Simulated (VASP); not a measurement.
# K3Sc (Fm-3m) in VASP: notebook, part 2 of 2

VASP 6.6.1. The steps go on from the part before.

### 3 Relaxation of cell and atoms, r2SCAN

This run uses another cell than the first one, of 39.34 Å³/atom.

Input file POSCAR:

```
K3Sc
1.0
    0.0000000000      4.2850000000      4.2850000000
    4.2850000000      0.0000000000      4.2850000000
    4.2850000000      4.2850000000      0.0000000000
Sc K
1 3
Direct
    0.0000000000      0.0000000000      0.0000000000
    0.5000000000      0.5000000000      0.5000000000
    0.7500000000      0.7500000000      0.7500000000
    0.2500000000      0.2500000000      0.2500000000
```

Input file INCAR.step1:

```
ALGO = Normal ; EDIFF = 1E-4
ENCUT = 600 ; GGA = PE
ISMEAR = -1 ; LASPH = True
LCHARG = False ; LREAL = False
LWAVE = True ; NELM = 80
PREC = Accurate ; SIGMA = 0.05
```

Input file INCAR.step2:

```
ALGO = Normal ; EDIFF = 1E-7
EDIFFG = -0.015 ; ENCUT = 600
IBRION = 2 ; ISIF = 3
ISMEAR = -1 ; ISTART = 1
LASPH = True ; LCHARG = False
LMIXTAU = True ; LREAL = False
LWAVE = False ; METAGGA = R2SCAN
NELM = 80 ; NSW = 90
PREC = Accurate ; SIGMA = 0.05
```

Input file KPOINTS:

```
k-points
0
Gamma
  6 6 6
```

Potentials or basis: VASP PAW PBE potentials, release 64 (Sc_sv, K_sv).

Launch:

```sh
> cat potpaw_PBE.64/Sc_sv/POTCAR potpaw_PBE.64/K_sv/POTCAR > POTCAR
> cp INCAR.step1 INCAR
> mpirun -np 1 vasp_std > vasp.out
> cp INCAR.step2 INCAR
> mpirun -np 1 vasp_std > vasp.out
```

OUTCAR:

```text
EDIFF = 1E-7
   EDIFFG = -0.015
   ENCUT = 600
   IBRION = 2
   ISIF = 3
   ISMEAR = -1
   ISTART = 1
   LASPH = True
   LREAL = False
   METAGGA = R2SCAN
   NELM = 80
   NSW = 90
   PREC = Accurate

 ion  position               nearest neighbor table
   1  0.000  0.000  0.000-
   2  0.500  0.500  0.500-   4 3.71   4 3.71   4 3.71   3 3.71   4 3.71   3 3.71   3 3.71   3 3.71

   3  0.750  0.750  0.750-   2 3.71   2 3.71   2 3.71   2 3.71
   4  0.250  0.250  0.250-   2 3.71   2 3.71   2 3.71   2 3.71

  LATTYP: Found a face centered cubic cell.
 ALAT       =     8.5700000000

  Lattice vectors:

 A1 = (   0.0000000000,   4.2850000000,   4.2850000000)
 A2 = (   4.2850000000,   0.0000000000,   4.2850000000)
 A3 = (   4.2850000000,   4.2850000000,   0.0000000000)

Analysis of symmetry for initial positions (statically):
=====================================================================
 Subroutine PRICEL returns:
 Original cell was already a primitive cell.

 Routine SETGRP: Setting up the symmetry group for a
 face centered cubic supercell.

 Subroutine GETGRP returns: Found 48 space group operations
[... 146 lines left out ...]
  volume of cell :      157.36
 maximum number of plane-waves:      5266
   NGX = 25   NGY = 25   NGZ = 25

--------------------------------------- Ionic step        1  -------------------------------------------

 number of electron      38.0000003 magnetization

 Free energy of the ion-electron system (eV)
  ---------------------------------------------------
  ext. energy  EPLUGINS =         0.00000000
  ---------------------------------------------------
  free energy    TOTEN  =       -26.05291266 eV

  energy without entropy =      -25.98749504  energy(sigma->0) =      -26.02020385

------------------------ aborting loop because EDIFF is reached ----------------------------------------

  FORCE on cell =-STRESS in cart. coord.  units (eV):
  Direction    XX          YY          ZZ          XY          YZ          ZX
  --------------------------------------------------------------------------------------
  -------------------------------------------------------------------------------------
  Total        4.3522533      4.3522533      4.3522533      0.0000000     -0.0000000      0.0000000
  in kB       44.3141347     44.3141347     44.3141347      0.0000000     -0.0000000      0.0000000
  external PRESSURE =      44.3141347 kB  Pullay stress =       0.0000000 kB
[... 139 lines left out ...]
--------------------------------------- Ionic step        5  -------------------------------------------

 number of electron      38.0000001 magnetization

 Free energy of the ion-electron system (eV)
  ---------------------------------------------------
  ext. energy  EPLUGINS =         0.00000000
  ---------------------------------------------------
  free energy    TOTEN  =       -26.73030922 eV

  energy without entropy =      -26.65341887  energy(sigma->0) =      -26.69186405

 E-fermi :   0.4164     XC(G=0):  -6.8619

 val. band max:        0.4113988181   @ k =  -0.1667   0.1667   0.0000
 cond. band min:       0.4300682038   @ k =  -0.1667   0.1667   0.0000
 fundamental gap:      0.0186693858
 Fermi energy:         0.4164189024

 k-point     1 :       0.0000    0.0000    0.0000
  band No.  band energies     occupation
      1     -53.1249      2.00000
      2     -32.8819      2.00000
      3     -32.5468      2.00000
      4     -32.5438      2.00000
      5     -30.7437      2.00000
      6     -30.7437      2.00000
[... 436 lines left out ...]
  FREE ENERGIE OF THE ION-ELECTRON SYSTEM (eV)
  ---------------------------------------------------
  free  energy   TOTEN  =       -26.7303092233 eV

  energy  without entropy=      -26.6534188730  energy(sigma->0) =      -26.69186405

 reached required accuracy - stopping structural energy minimisation
```

OUTCAR.step1:

```text
EDIFF = 1E-4
   ENCUT = 600
   GGA = PE
   ISMEAR = -1
   LASPH = True
   LREAL = False
[... 632 lines left out ...]
      4.28500      4.28500      4.28500         0.000000     -0.000000      0.000000
      6.42750      6.42750      6.42750         0.000000      0.000000      0.000000
      2.14250      2.14250      2.14250        -0.000000     -0.000000     -0.000000
 -----------------------------------------------------------------------------------
    total drift:                               -0.000000     -0.000000     -0.000000

  FREE ENERGIE OF THE ION-ELECTRON SYSTEM (eV)
  ---------------------------------------------------
  free  energy   TOTEN  =        -6.3269418017 eV

  energy  without entropy=       -6.2599629452  energy(sigma->0) =       -6.29345237
```

Wall time 18 min (1 thread of Intel Xeon 6975P-C (Granite Rapids), shared host); peak memory 0.41 GiB.

What came out:

```yaml
Free_energy: -26.7303 eV
Relaxed_volume: 55.26 Å³/atom
Relaxed_cell: a = 6.787 Å, b = 6.787 Å, c = 6.787 Å, α = 60.00°, β = 60.00°, γ = 60.00°
Space_group_after_relaxing_to_0.1_Å: Fm-3m (No. 225)
Energy_gained_by_relaxing: 169.3 meV/atom
Ionic_steps: 5
Pressure_after_relaxing: 0.0 GPa
Band_gap_on_the_k_mesh: zero (bands 19 and 20 overlap by 0.48 eV)
```

Step by step:
```csv
step,energy change (eV),largest force (eV/Å),pressure (GPa),volume (Å³)
1,0.0000,0.0000,4.43,157.36
2,-0.4907,0.0000,1.85,183.46
3,-0.6661,0.0000,0.36,210.71
4,-0.6770,0.0000,0.07,219.01
5,-0.6774,0.0000,0.00,221.05
```

Final structure:
```
Sc K
1.0
     0.00000    4.79906    4.79906
     4.79906    0.00000    4.79906
     4.79906    4.79906    0.00000
Sc K
1 3
Direct
  0.00000 0.00000 0.00000
  0.50000 0.50000 0.50000
  0.75000 0.75000 0.75000
  0.25000 0.25000 0.25000
```

Levels at points of the mesh, in eV from the Fermi level:
```tsv
k point	band 15	band 16	band 17	band 18	band 19	band 20	band 21	band 22
(0.00, 0.00, 0.00)	-15.67	-15.67	-3.05	0.16	0.16	0.20	0.20	0.20
(0.50, 0.00, 0.00)	-15.68	-15.68	-2.06	-1.14	0.14	0.14	0.25	0.39
(0.50, 0.50, 0.00)	-15.67	-15.67	-1.75	-0.83	-0.22	-0.12	0.36	0.43
```

Caveat: the volume moved by over 15 % at a fixed basis, so the end points are rough; the PAW data sets were made with another functional, which shifts forces and pressure a little.
